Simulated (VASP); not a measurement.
# CsBi (Fm-3m) in VASP: settings compared

The runs below take CsBi through single point, with PBEsol, r2SCAN.

All numbers are computed with VASP 6.6.1; they aren't measurements. Logs are shortened: lines on timing, memory, paths and dates and some standing lists are left out, and cuts for length are marked.

### 1 The cell of the first run

The structure is cubic, space group Fm-3m (No. 225). Conventional cell: a = 6.596 Å, b = 6.596 Å, c = 6.596 Å, α = 90.00°, β = 90.00°, γ = 90.00°. Within 4.3 Å of Cs (site symmetry m-3m) lie 6 Bi at 3.30 Å. Within 4.3 Å of Bi (site symmetry m-3m) lie 6 Cs at 3.30 Å.

### 2 Single point, PBEsol

Input file INCAR:

```
SYSTEM = CsBi
PREC = Accurate
ENCUT = 500
EDIFF = 1E-6
ISMEAR = -1
SIGMA = 0.1
LREAL = .False.
LASPH = .True.
NELM = 120
ALGO = Normal
ISIF = 2
LWAVE = .False.
LCHARG = .False.
GGA = PS
NBANDS = 19
GGA_COMPAT = .False.
```

Input file KPOINTS:

```
Automatic mesh
0
Gamma
  5 5 5
  0 0 0
```

Input file POSCAR:

```
CsBi
1.0
    0.0000000000      3.2981000000      3.2981000000
    3.2981000000      0.0000000000      3.2981000000
    3.2981000000      3.2981000000      0.0000000000
Cs Bi
1 1
Direct
    0.0000000000      0.0000000000      0.0000000000
    0.5000000000      0.5000000000      0.5000000000
```

Potentials or basis: VASP PAW PBE potentials, release 64 (Cs_sv, Bi_d).

Command:

```bash
cat potpaw_PBE.64/Cs_sv/POTCAR potpaw_PBE.64/Bi_d/POTCAR > POTCAR
mpirun -np 1 vasp_std > vasp.out
```

OUTCAR:

```text
SYSTEM = CsBi
   PREC = Accurate
   ENCUT = 500
   EDIFF = 1E-6
   ISMEAR = -1
   LREAL = .False.
   LASPH = .True.
   NELM = 120
   ISIF = 2
   GGA = PS

 ion  position               nearest neighbor table
   1  0.000  0.000  0.000-   2 3.30   2 3.30   2 3.30   2 3.30   2 3.30   2 3.30
   2  0.500  0.500  0.500-   1 3.30   1 3.30   1 3.30   1 3.30   1 3.30   1 3.30

  LATTYP: Found a face centered cubic cell.
 ALAT       =     6.5962000000

  Lattice vectors:

 A1 = (   0.0000000000,   3.2981000000,   3.2981000000)
 A2 = (   3.2981000000,   0.0000000000,   3.2981000000)
 A3 = (   3.2981000000,   3.2981000000,   0.0000000000)

Analysis of symmetry for initial positions (statically):
=====================================================================
 Subroutine PRICEL returns:
 Original cell was already a primitive cell.

 Routine SETGRP: Setting up the symmetry group for a
 face centered cubic supercell.

 Subroutine GETGRP returns: Found 48 space group operations
 (whereof 48 operations were pure point group operations)
 out of a pool of 48 trial point group operations.

The static configuration has the point symmetry O_h .

Analysis of symmetry for dynamics (positions and initial velocities):
=====================================================================
 Subroutine PRICEL returns:
 Original cell was already a primitive cell.

 Routine SETGRP: Setting up the symmetry group for a
 face centered cubic supercell.

 Subroutine GETGRP returns: Found 48 space group operations
 (whereof 48 operations were pure point group operations)
 out of a pool of 48 trial point group operations.

The dynamic configuration has the point symmetry O_h .

 Subroutine INISYM returns: Found 48 space group operations
 (whereof 48 operations are pure point group operations),
 and found     1 'primitive' translations

----------------------------------------------------------------------------------------

                                     Primitive cell

  volume of cell :      71.7499

  direct lattice vectors                    reciprocal lattice vectors
     0.000000000  3.298100000  3.298100000    -0.151602438  0.151602438  0.151602438
     3.298100000  0.000000000  3.298100000     0.151602438 -0.151602438  0.151602438
     3.298100000  3.298100000  0.000000000     0.151602438  0.151602438 -0.151602438

  length of vectors
     4.664217750  4.664217750  4.664217750     0.262583125  0.262583125  0.262583125

  position of ions in fractional coordinates (direct lattice)
     0.000000000  0.000000000  0.000000000
     0.500000000  0.500000000  0.500000000

  ion indices of the primitive-cell ions
   primitive index   ion index
                 1           1
                 2           2

----------------------------------------------------------------------------------------

 KPOINTS: Automatic mesh

Automatic generation of k-mesh.
 Grid dimensions read from file:
 generate k-points for:    5    5    5

 Generating k-lattice:

  Cartesian coordinates                     Fractional coordinates (reciprocal lattice)
    -0.030320488  0.030320488  0.030320488     0.200000000  0.000000000  0.000000000
     0.030320488 -0.030320488  0.030320488     0.000000000  0.200000000  0.000000000
     0.030320488  0.030320488 -0.030320488     0.000000000  0.000000000  0.200000000

  Length of vectors
     0.052516625  0.052516625  0.052516625

  Shift w.r.t. Gamma in fractional coordinates (k-lattice)
     0.000000000  0.000000000  0.000000000

 Subroutine IBZKPT returns following result:
 ===========================================

 Found     10 irreducible k-points:

 Following reciprocal coordinates:
            Coordinates               Weight
  0.000000  0.000000  0.000000      1.000000
  0.200000  0.000000  0.000000      8.000000
  0.400000  0.000000  0.000000      8.000000
  0.200000  0.200000  0.000000      6.000000
  0.400000  0.200000  0.000000     24.000000
 -0.400000  0.200000  0.000000     24.000000
 -0.200000  0.200000  0.000000     12.000000
  0.400000  0.400000  0.000000      6.000000
 -0.400000  0.400000  0.000000     12.000000
 -0.400000  0.400000  0.200000     24.000000
   k-points           NKPTS =     10   k-points in BZ     NKDIM =     10   number of bands    NBANDS=     19
   number of dos      NEDOS =    301   number of ions     NIONS =      2
   total plane-waves  NPLWV =  46656
   dimension x,y,z NGX =    36 NGY =   36 NGZ =   36
   dimension x,y,z NGXF=    72 NGYF=   72 NGZF=   72
   ions per type =               1   1
   NGX,Y,Z   is equivalent  to a cutoff of  12.83, 12.83, 12.83 a.u.
   NGXF,Y,Z  is equivalent  to a cutoff of  25.66, 25.66, 25.66 a.u.
 SYSTEM =  CsBi
   PREC   = accura    normal or accurate (medium, high low for compatibility)
   ISTART =      0    job   : 0-new  1-cont  2-samecut
   ICHARG =      2    charge: 1-file 2-atom 10-const
   ISPIN  =      1    spin polarized calculation?
   LNONCOLLINEAR =      F non collinear calculations
   LSORBIT =      F    spin-orbit coupling
   LASPH  =      T    aspherical Exc in radial PAW
   ENCUT  =  500.0 eV  36.75 Ry    6.06 a.u.   8.50  8.50  8.50*2*pi/ulx,y,z
   NELM   =    120;   NELMIN=  2; NELMDL= -5     # of ELM steps
   EDIFF  = 0.1E-05   stopping-criterion for ELM
   LREAL  =      F    real-space projection
   EDIFFG = 0.1E-04   stopping-criterion for IOM
   NSW    =      0    number of steps for IOM
   IBRION =     -1    ionic relax: 0-MD 1-quasi-New 2-CG
   NFREE  =      0    steps in history (QN), initial steepest desc. (CG)
   ISIF   =      2    stress and relaxation
   ISYM   =      2    0-nonsym 1-usesym 2-fastsym
   POTIM  = 0.5000    time-step for ionic-motion
   TEBEG  =    0.0;   TEEND  =   0.0 temperature during run
   PSTRESS=    0.0 pullay stress
   NELECT =      24.0000    total number of electrons
   NUPDOWN=      -1.0000    fix difference up-down
   EMIN   =  10.00;   EMAX   =-10.00  energy-range for DOS
   EFERMI =   0.00;   METHOD = LEGACY
   ISMEAR =    -1;   SIGMA  =   0.10  broadening in eV -4-tet -1-fermi 0-gaus
   EFERMI_NEDOS =   21; number of points for ismear=-14 and -15
   IALGO  =     38    algorithm
   IMIX   =      4    mixing-type and parameters
     AMIX     =   0.40;   BMIX     =  1.00
     AMIX_MAG =   1.60;   BMIX_MAG =  1.00
  volume/ion in A,a.u.               =      35.87       242.10
  Fermi-wavevector in a.u.,A,eV,Ry     =   1.136418  2.147519 17.571187  1.291446
  Thomas-Fermi vector in A             =   2.273123
   LORBIT       =      0    0 simple, 1 ext, 2 COOP (PROOUT), +10 PAW based schemes
   GGA     = PS    functional components
   LHFCALC =     F    Hartree Fock is set to
   AEXX    =    0.0000 exact exchange contribution
   IVDW    =     0    specifies the selected vdW correction
   LEPSILON=     F    determine dielectric tensor
   LRPA    =     F    only Hartree local field effects (RPA)
 non-spin polarized calculation
  energy-cutoff  :      500.00
  volume of cell :       71.75
 maximum number of plane-waves:      1849
 NGX is ok and might be reduce to    36
   NGX = 17   NGY = 17   NGZ = 17

 number of electron      23.9999998 magnetization

 Free energy of the ion-electron system (eV)
  ---------------------------------------------------
  ext. energy  EPLUGINS =         0.00000000
  ---------------------------------------------------
  free energy    TOTEN  =        -3.54600522 eV

  energy without entropy =       -3.42536847  energy(sigma->0) =       -3.48568685

 E-fermi :   4.4444     XC(G=0):  -9.5432

 val. band max:        4.3169584156   @ k =  -0.4000   0.4000   0.2000
 cond. band min:       4.5416893589   @ k =   0.4000   0.2000   0.0000
 fundamental gap:      0.2247309433
 Fermi energy:         4.4444249607

 k-point     1 :       0.0000    0.0000    0.0000
  band No.  band energies     occupation
      1     -17.7133      2.00000
      2     -17.7133      2.00000
      3     -17.6833      2.00000
      4     -17.6833      2.00000
      5     -17.6833      2.00000
      6     -17.1836      2.00000
[... 11 lines left out ...]
     18       9.1894      0.00000
     19       9.1894      0.00000

 k-point     2 :       0.2000    0.0000    0.0000
  band No.  band energies     occupation
      1     -17.7147      2.00000
      2     -17.7147      2.00000
      3     -17.6827      2.00000
      4     -17.6814      2.00000
      5     -17.6814      2.00000
      6     -17.1462      2.00000
[... 11 lines left out ...]
     18      10.8076      0.00000
     19      10.8076      0.00000

 k-point     3 :       0.4000    0.0000    0.0000
  band No.  band energies     occupation
      1     -17.7171      2.00000
      2     -17.7171      2.00000
      3     -17.6818      2.00000
      4     -17.6782      2.00000
      5     -17.6782      2.00000
      6     -17.0841      2.00000
[... 11 lines left out ...]
     18      13.0743      0.00000
     19      13.0743      0.00000

 k-point     4 :       0.2000    0.2000    0.0000
  band No.  band energies     occupation
      1     -17.7408      2.00000
      2     -17.7118      2.00000
      3     -17.6844      2.00000
      4     -17.6799      2.00000
      5     -17.6799      2.00000
      6     -17.1083      2.00000
[... 11 lines left out ...]
     18       9.5615      0.00000
     19      12.6768      0.00000

 k-point     5 :       0.4000    0.2000    0.0000
  band No.  band energies     occupation
      1     -17.7731      2.00000
      2     -17.7128      2.00000
      3     -17.6835      2.00000
      4     -17.6778      2.00000
      5     -17.6769      2.00000
      6     -17.0202      2.00000
[... 11 lines left out ...]
     18      11.4766      0.00000
     19      12.9682      0.00000

 k-point     6 :      -0.4000    0.2000    0.0000
  band No.  band energies     occupation
      1     -17.7703      2.00000
      2     -17.7161      2.00000
      3     -17.6807      2.00000
      4     -17.6785      2.00000
      5     -17.6768      2.00000
      6     -17.0001      2.00000
[... 11 lines left out ...]
     18      12.6239      0.00000
     19      13.4287      0.00000

 k-point     7 :      -0.2000    0.2000    0.0000
  band No.  band energies     occupation
      1     -17.7371      2.00000
      2     -17.7171      2.00000
      3     -17.6817      2.00000
      4     -17.6797      2.00000
      5     -17.6792      2.00000
      6     -17.0758      2.00000
[... 11 lines left out ...]
     18      11.6683      0.00000
     19      13.5784      0.00000

 k-point     8 :       0.4000    0.4000    0.0000
  band No.  band energies     occupation
      1     -17.8444      2.00000
      2     -17.7094      2.00000
      3     -17.6862      2.00000
      4     -17.6744      2.00000
      5     -17.6744      2.00000
      6     -16.9134      2.00000
[... 11 lines left out ...]
     18      11.9042      0.00000
     19      12.6608      0.00000

 k-point     9 :      -0.4000    0.4000    0.0000
  band No.  band energies     occupation
      1     -17.8420      2.00000
      2     -17.7114      2.00000
      3     -17.6843      2.00000
      4     -17.6751      2.00000
      5     -17.6743      2.00000
      6     -16.9014      2.00000
[... 11 lines left out ...]
     18      11.8998      0.00000
     19      12.1824      0.00000

 k-point    10 :      -0.4000    0.4000    0.2000
  band No.  band energies     occupation
      1     -17.8160      2.00000
      2     -17.7136      2.00000
      3     -17.6819      2.00000
      4     -17.6782      2.00000
      5     -17.6745      2.00000
      6     -16.9373      2.00000
[... 11 lines left out ...]
     18      12.1906      0.00000
     19      13.7306      0.00000

------------------------ aborting loop because EDIFF is reached ----------------------------------------

  FORCE on cell =-STRESS in cart. coord.  units (eV):
  Direction    XX          YY          ZZ          XY          YZ          ZX
  --------------------------------------------------------------------------------------
  -------------------------------------------------------------------------------------
  Total        4.8811170      4.8811170      4.8811170      0.0000000      0.0000000      0.0000000
  in kB      108.9954441    108.9954441    108.9954441      0.0000000      0.0000000      0.0000000
  external PRESSURE =     108.9954441 kB  Pullay stress =       0.0000000 kB

 VOLUME and BASIS-vectors are now :
 -----------------------------------------------------------------------------
  energy-cutoff  :      500.00
  volume of cell :       71.75
      direct lattice vectors                 reciprocal lattice vectors
     0.000000000  3.298100000  3.298100000    -0.151602438  0.151602438  0.151602438
     3.298100000  0.000000000  3.298100000     0.151602438 -0.151602438  0.151602438
     3.298100000  3.298100000  0.000000000     0.151602438  0.151602438 -0.151602438

 POSITION                                       TOTAL-FORCE (eV/Angst)
 -----------------------------------------------------------------------------------
      0.00000      0.00000      0.00000         0.000000      0.000000      0.000000
      3.29810      3.29810      3.29810        -0.000000     -0.000000     -0.000000
 -----------------------------------------------------------------------------------
    total drift:                                0.000000      0.000000      0.000000

  FREE ENERGIE OF THE ION-ELECTRON SYSTEM (eV)
  ---------------------------------------------------
  free  energy   TOTEN  =        -3.5460052167 eV

  energy  without entropy=       -3.4253684748  energy(sigma->0) =       -3.48568685
```

It took 21 s on 1 thread of AMD EPYC (Zen 3), shared host; peak memory 0.17 GiB.

What came out:

- Free energy: -3.5460 eV
- Pressure: 10.9 GPa
- Band gap on the k mesh: zero (bands 12 and 13 overlap by 1.85 eV)

Caveat: the cell stands under pressure; the PAW data sets were made with another functional, which shifts forces and pressure a little; spin-orbit coupling is left out, which moves the levels of the heavy elements.

### 3 Single point, r2SCAN

POSCAR is that of step 2.

Input file INCAR.step1:

```
  ALGO = Normal
  EDIFF = 1E-5
  ENCUT = 550
  GGA = PE
  GGA_COMPAT = False
  ISMEAR = -1
  LASPH = True
  LCHARG = False
  LREAL = False
  LWAVE = True
  NBANDS = 19
  NELM = 120
  PREC = Accurate
  SIGMA = 0.1
```

Input file INCAR.step2:

```
  ALGO = Normal
  EDIFF = 1E-6
  ENCUT = 550
  GGA_COMPAT = False
  ISIF = 2
  ISMEAR = -1
  ISTART = 1
  LASPH = True
  LCHARG = True
  LELF = True
  LMIXTAU = True
  LREAL = False
  LVHAR = True
  LWAVE = False
  METAGGA = R2SCAN
  NBANDS = 19
  NELM = 120
  PREC = Accurate
  SIGMA = 0.1
```

Input file KPOINTS:

```
k-points
0
Gamma
  9 9 9
```

Potentials or basis: VASP PAW PBE potentials, release 64 (Cs_sv, Bi_d).

Command:

```bash
cat potpaw_PBE.64/Cs_sv/POTCAR potpaw_PBE.64/Bi_d/POTCAR > POTCAR
cp INCAR.step1 INCAR
mpirun -np 1 vasp_std > vasp.out
cp INCAR.step2 INCAR
mpirun -np 1 vasp_std > vasp.out
```

Wall time 3.3 min (1 thread of Intel Xeon 8481C, shared host); peak memory 0.24 GiB.

It converged, with:

```yaml
Free_energy: -81.5652 eV
Pressure: 13.4 GPa
Band_gap_on_the_k_mesh: zero (bands 12 and 13 overlap by 1.95 eV)
```

Levels at points of the mesh, in eV from the Fermi level:
| k point | band 8 | band 9 | band 10 | band 11 | band 12 | band 13 | band 14 | band 15 | band 16 | band 17 |
| --- | --- | --- | --- | --- | --- | --- | --- | --- | --- | --- |
| (0.00, 0.00, 0.00) | -8.88 | -8.88 | -8.88 | 1.05 | 1.05 | 1.05 | 3.71 | 3.71 | 3.71 | 4.63 |

Caveat: the cell stands under pressure; the PAW data sets were made with another functional, which shifts forces and pressure a little; spin-orbit coupling is left out, which moves the levels of the heavy elements.

The gap in the log of VASP goes by the Fermi energy; the results here count the filled bands.